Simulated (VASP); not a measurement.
# TiHg (Fm-3m) in VASP: single point with PBE

Aim: the single point of TiHg with PBE.

Program: VASP 6.6.1. These are calculated values, not measurements. Logs are shortened: lines on timing, memory, paths and dates and some standing lists are left out, and cuts for length are marked.

## Step 1: The cell of the first run

It takes space group Fm-3m (No. 225, cubic). The conventional cell has a = 5.556 Å, b = 5.556 Å, c = 5.556 Å, α = 90.00°, β = 90.00°, γ = 90.00°. Within 3.7 Å of Ti (site symmetry m-3m) lie 6 Hg at 2.78 Å. Within 3.7 Å of Hg (site symmetry m-3m) lie 6 Ti at 2.78 Å.

The cell was generated, and may not be a known phase.

## Step 2: Single point, PBE

File INCAR:

```
PREC = Accurate ; ENCUT = 500
EDIFF = 1E-6 ; ISMEAR = 0
SIGMA = 0.1 ; LREAL = False
LASPH = True ; NELM = 120
ALGO = Normal ; ISIF = 2
LWAVE = False ; LCHARG = False
GGA = PE ; NBANDS = 19
GGA_COMPAT = False
```

File KPOINTS:

```
Automatic mesh
0
Gamma
  6 6 6
```

File POSCAR:

```
TiHg
1.0
    0.0000000000      2.7780463054      2.7780463054
    2.7780463054      0.0000000000      2.7780463054
    2.7780463054      2.7780463054      0.0000000000
Ti Hg
1 1
Direct
    0.5000000000      0.5000000000      0.5000000000
    0.0000000000      0.0000000000      0.0000000000
```

Potentials or basis: VASP PAW PBE potentials, release 64 (Ti_sv, Hg).

Run with:

```console
> cat potpaw_PBE.64/Ti_sv/POTCAR potpaw_PBE.64/Hg/POTCAR > POTCAR
> mpirun -np 1 vasp_std > vasp.out
```

OUTCAR:

```text
PREC = Accurate
   ENCUT = 500
   EDIFF = 1E-6
   ISMEAR = 0
   LREAL = False
   LASPH = True
   NELM = 120
   ISIF = 2
   GGA = PE

 ion  position               nearest neighbor table
   1  0.500  0.500  0.500-   2 2.78   2 2.78   2 2.78   2 2.78   2 2.78   2 2.78
   2  0.000  0.000  0.000-   1 2.78   1 2.78   1 2.78   1 2.78   1 2.78   1 2.78

  LATTYP: Found a face centered cubic cell.
 ALAT       =     5.5560926108

  Lattice vectors:

 A1 = (   0.0000000000,   2.7780463054,   2.7780463054)
 A2 = (   2.7780463054,   0.0000000000,   2.7780463054)
 A3 = (   2.7780463054,   2.7780463054,   0.0000000000)

Analysis of symmetry for initial positions (statically):
=====================================================================
 Subroutine PRICEL returns:
 Original cell was already a primitive cell.

 Routine SETGRP: Setting up the symmetry group for a
 face centered cubic supercell.

 Subroutine GETGRP returns: Found 48 space group operations
 (whereof 48 operations were pure point group operations)
 out of a pool of 48 trial point group operations.

The static configuration has the point symmetry O_h .

Analysis of symmetry for dynamics (positions and initial velocities):
=====================================================================
 Subroutine PRICEL returns:
 Original cell was already a primitive cell.

 Routine SETGRP: Setting up the symmetry group for a
 face centered cubic supercell.

 Subroutine GETGRP returns: Found 48 space group operations
 (whereof 48 operations were pure point group operations)
 out of a pool of 48 trial point group operations.

The dynamic configuration has the point symmetry O_h .

 Subroutine INISYM returns: Found 48 space group operations
 (whereof 48 operations are pure point group operations),
 and found     1 'primitive' translations

----------------------------------------------------------------------------------------

                                     Primitive cell

  volume of cell :      42.8794

  direct lattice vectors                    reciprocal lattice vectors
     0.000000000  2.778046305  2.778046305    -0.179982601  0.179982601  0.179982601
     2.778046305  0.000000000  2.778046305     0.179982601 -0.179982601  0.179982601
     2.778046305  2.778046305  0.000000000     0.179982601  0.179982601 -0.179982601

  length of vectors
     3.928750762  3.928750762  3.928750762     0.311739010  0.311739010  0.311739010

  position of ions in fractional coordinates (direct lattice)
     0.500000000  0.500000000  0.500000000
     0.000000000  0.000000000  0.000000000

  ion indices of the primitive-cell ions
   primitive index   ion index
                 1           1
                 2           2

----------------------------------------------------------------------------------------

 KPOINTS: Automatic mesh

Automatic generation of k-mesh.
 Grid dimensions read from file:
 generate k-points for:    6    6    6

 Generating k-lattice:

  Cartesian coordinates                     Fractional coordinates (reciprocal lattice)
    -0.029997100  0.029997100  0.029997100     0.166666667  0.000000000  0.000000000
     0.029997100 -0.029997100  0.029997100     0.000000000  0.166666667  0.000000000
     0.029997100  0.029997100 -0.029997100     0.000000000  0.000000000  0.166666667

  Length of vectors
     0.051956502  0.051956502  0.051956502

  Shift w.r.t. Gamma in fractional coordinates (k-lattice)
     0.000000000  0.000000000  0.000000000

 Subroutine IBZKPT returns following result:
 ===========================================

 Found     16 irreducible k-points:

 Following reciprocal coordinates:
            Coordinates               Weight
  0.000000  0.000000  0.000000      1.000000
  0.166667  0.000000  0.000000      8.000000
  0.333333  0.000000  0.000000      8.000000
  0.500000  0.000000  0.000000      4.000000
  0.166667  0.166667  0.000000      6.000000
  0.333333  0.166667  0.000000     24.000000
[... 8 lines left out ...]
 -0.333333  0.333333  0.166667     24.000000
 -0.333333  0.500000  0.166667     12.000000
   k-points           NKPTS =     16   k-points in BZ     NKDIM =     16   number of bands    NBANDS=     19
   number of dos      NEDOS =    301   number of ions     NIONS =      2
   total plane-waves  NPLWV =  27000
   dimension x,y,z NGX =    30 NGY =   30 NGZ =   30
   dimension x,y,z NGXF=    60 NGYF=   60 NGZF=   60
   ions per type =               1   1
   NGX,Y,Z   is equivalent  to a cutoff of  12.69, 12.69, 12.69 a.u.
   NGXF,Y,Z  is equivalent  to a cutoff of  25.39, 25.39, 25.39 a.u.
 SYSTEM =  unknown system
   PREC   = accura    normal or accurate (medium, high low for compatibility)
   ISTART =      0    job   : 0-new  1-cont  2-samecut
   ICHARG =      2    charge: 1-file 2-atom 10-const
   ISPIN  =      1    spin polarized calculation?
   LNONCOLLINEAR =      F non collinear calculations
   LSORBIT =      F    spin-orbit coupling
   LASPH  =      T    aspherical Exc in radial PAW
   ENCUT  =  500.0 eV  36.75 Ry    6.06 a.u.   7.16  7.16  7.16*2*pi/ulx,y,z
   NELM   =    120;   NELMIN=  2; NELMDL= -5     # of ELM steps
   EDIFF  = 0.1E-05   stopping-criterion for ELM
   LREAL  =      F    real-space projection
   EDIFFG = 0.1E-04   stopping-criterion for IOM
   NSW    =      0    number of steps for IOM
   IBRION =     -1    ionic relax: 0-MD 1-quasi-New 2-CG
   NFREE  =      0    steps in history (QN), initial steepest desc. (CG)
   ISIF   =      2    stress and relaxation
   ISYM   =      2    0-nonsym 1-usesym 2-fastsym
   POTIM  = 0.5000    time-step for ionic-motion
   TEBEG  =    0.0;   TEEND  =   0.0 temperature during run
   PSTRESS=    0.0 pullay stress
   NELECT =      24.0000    total number of electrons
   NUPDOWN=      -1.0000    fix difference up-down
   EMIN   =  10.00;   EMAX   =-10.00  energy-range for DOS
   EFERMI =   0.00;   METHOD = LEGACY
   ISMEAR =     0;   SIGMA  =   0.10  broadening in eV -4-tet -1-fermi 0-gaus
   EFERMI_NEDOS =   21; number of points for ismear=-14 and -15
   IALGO  =     38    algorithm
   IMIX   =      4    mixing-type and parameters
     AMIX     =   0.40;   BMIX     =  1.00
     AMIX_MAG =   1.60;   BMIX_MAG =  1.00
  volume/ion in A,a.u.               =      21.44       144.68
  Fermi-wavevector in a.u.,A,eV,Ry     =   1.349157  2.549537 24.765653  1.820224
  Thomas-Fermi vector in A             =   2.476767
   LORBIT       =      0    0 simple, 1 ext, 2 COOP (PROOUT), +10 PAW based schemes
   GGA     = PE    functional components
   LHFCALC =     F    Hartree Fock is set to
   AEXX    =    0.0000 exact exchange contribution
   IVDW    =     0    specifies the selected vdW correction
   LEPSILON=     F    determine dielectric tensor
   LRPA    =     F    only Hartree local field effects (RPA)
 non-spin polarized calculation
 Gauss-broadening in eV      SIGMA  =   0.10
  energy-cutoff  :      500.00
  volume of cell :       42.88
 maximum number of plane-waves:      1113
 NGX is ok and might be reduce to    30
   NGX = 15   NGY = 15   NGZ = 15

 number of electron      24.0000001 magnetization

 Free energy of the ion-electron system (eV)
  ---------------------------------------------------
  ext. energy  EPLUGINS =         0.00000000
  ---------------------------------------------------
  free energy    TOTEN  =        -7.17928454 eV

  energy without entropy =       -7.15801446  energy(sigma->0) =       -7.16864950

 E-fermi :   4.9261     XC(G=0): -10.8995

 val. band max:        4.9210796151   @ k =   0.5000   0.3333   0.0000
 cond. band min:       4.9425616737   @ k =  -0.3333   0.5000   0.1667
 fundamental gap:      0.0214820586
 Fermi energy:         4.9260997061

 k-point     1 :       0.0000    0.0000    0.0000
  band No.  band energies     occupation
      1     -52.4533      2.00000
      2     -28.6950      2.00000
      3     -28.6950      2.00000
      4     -28.6950      2.00000
      5      -3.1707      2.00000
      6      -2.7611      2.00000
[... 11 lines left out ...]
     18      12.0095      0.00000
     19      13.5800      0.00000

 k-point     2 :       0.1667    0.0000    0.0000
  band No.  band energies     occupation
      1     -52.4526      2.00000
      2     -28.7034      2.00000
      3     -28.6972      2.00000
      4     -28.6972      2.00000
      5      -2.7662      2.00000
      6      -2.6906      2.00000
[... 11 lines left out ...]
     18      12.5207      0.00000
     19      13.8329      0.00000

 k-point     3 :       0.3333    0.0000    0.0000
  band No.  band energies     occupation
      1     -52.4514      2.00000
      2     -28.7200      2.00000
      3     -28.7016      2.00000
      4     -28.7016      2.00000
      5      -2.6366      2.00000
      6      -2.5694      2.00000
[... 11 lines left out ...]
     18      13.3685      0.00000
     19      13.6609      0.00000

 k-point     4 :       0.5000    0.0000    0.0000
  band No.  band energies     occupation
      1     -52.4507      2.00000
      2     -28.7283      2.00000
      3     -28.7038      2.00000
      4     -28.7038      2.00000
      5      -2.6422      2.00000
      6      -2.5149      2.00000
[... 11 lines left out ...]
     18      13.8935      0.00000
     19      13.8935      0.00000

 k-point     5 :       0.1667    0.1667    0.0000
  band No.  band energies     occupation
      1     -52.4525      2.00000
      2     -28.7052      2.00000
      3     -28.6978      2.00000
      4     -28.6978      2.00000
      5      -2.8220      2.00000
      6      -2.7072      2.00000
[... 11 lines left out ...]
     18      11.3755      0.00000
     19      13.8000      0.00000
[... 158 lines left out ...]
      2     -28.7217      2.00000
      3     -28.7060      2.00000
      4     -28.7060      2.00000
      5      -2.8945      2.00000
      6      -2.8639      2.00000
[... 11 lines left out ...]
     18       8.2011      0.00000
     19      12.2311      0.00000

 k-point    14 :       0.5000    0.3333    0.1667
  band No.  band energies     occupation
      1     -52.4508      2.00000
      2     -28.7196      2.00000
      3     -28.7070      2.00000
      4     -28.7051      2.00000
      5      -2.6990      2.00000
      6      -2.5961      2.00000
[... 11 lines left out ...]
     18      10.3860      0.00000
     19      15.2385      0.00000

 k-point    15 :      -0.3333    0.3333    0.1667
  band No.  band energies     occupation
      1     -52.4505      2.00000
      2     -28.7194      2.00000
      3     -28.7114      2.00000
      4     -28.7070      2.00000
      5      -2.7091      2.00000
      6      -2.4937      2.00000
[... 11 lines left out ...]
     18       9.4083      0.00000
     19      15.3065      0.00000

 k-point    16 :      -0.3333    0.5000    0.1667
  band No.  band energies     occupation
      1     -52.4505      2.00000
      2     -28.7178      2.00000
      3     -28.7100      2.00000
      4     -28.7095      2.00000
      5      -2.7998      2.00000
      6      -2.6523      2.00000
[... 11 lines left out ...]
     18       8.2123      0.00000
     19      14.7042      0.00000

------------------------ aborting loop because EDIFF is reached ----------------------------------------

  FORCE on cell =-STRESS in cart. coord.  units (eV):
  Direction    XX          YY          ZZ          XY          YZ          ZX
  --------------------------------------------------------------------------------------
  -------------------------------------------------------------------------------------
  Total        0.1573619      0.1573619      0.1573619      0.0000000     -0.0000000      0.0000000
  in kB        5.8797892      5.8797892      5.8797892      0.0000000     -0.0000000      0.0000000
  external PRESSURE =       5.8797892 kB  Pullay stress =       0.0000000 kB

 VOLUME and BASIS-vectors are now :
 -----------------------------------------------------------------------------
  energy-cutoff  :      500.00
  volume of cell :       42.88
      direct lattice vectors                 reciprocal lattice vectors
     0.000000000  2.778046305  2.778046305    -0.179982601  0.179982601  0.179982601
     2.778046305  0.000000000  2.778046305     0.179982601 -0.179982601  0.179982601
     2.778046305  2.778046305  0.000000000     0.179982601  0.179982601 -0.179982601

 POSITION                                       TOTAL-FORCE (eV/Angst)
 -----------------------------------------------------------------------------------
      2.77805      2.77805      2.77805         0.000000      0.000000      0.000000
      0.00000      0.00000      0.00000         0.000000      0.000000      0.000000
 -----------------------------------------------------------------------------------
    total drift:                                0.000000      0.000000      0.000000

  FREE ENERGIE OF THE ION-ELECTRON SYSTEM (eV)
  ---------------------------------------------------
  free  energy   TOTEN  =        -7.1792845397 eV

  energy  without entropy=       -7.1580144569  energy(sigma->0) =       -7.16864950
```

It took 16 s on 1 thread of Intel Xeon 8481C, shared host; peak memory 0.17 GiB.

Results:

```
Free energy            : -7.1793 eV
Pressure               : 0.6 GPa
Band gap on the k mesh : zero (bands 12 and 13 overlap by 1.33 eV)
```

Levels at points of the mesh, in eV from the Fermi level:
| k point | band 9 | band 10 | band 11 | band 12 | band 13 | band 14 | band 15 | band 16 |
| --- | --- | --- | --- | --- | --- | --- | --- | --- |
| (0.00, 0.00, 0.00) | -7.46 | -7.46 | 0.90 | 0.90 | 0.90 | 1.62 | 1.62 | 7.08 |
| (0.50, 0.00, 0.00) | -7.01 | -4.43 | -3.15 | -0.43 | -0.43 | 1.10 | 1.10 | 1.78 |
| (0.50, 0.50, 0.00) | -6.89 | -4.75 | -1.58 | 0.42 | 1.37 | 1.37 | 1.75 | 2.68 |

Caveat: spin-orbit coupling is left out, which moves the levels of the heavy elements.

The gap in the log of VASP goes by the Fermi energy; the results here count the filled bands.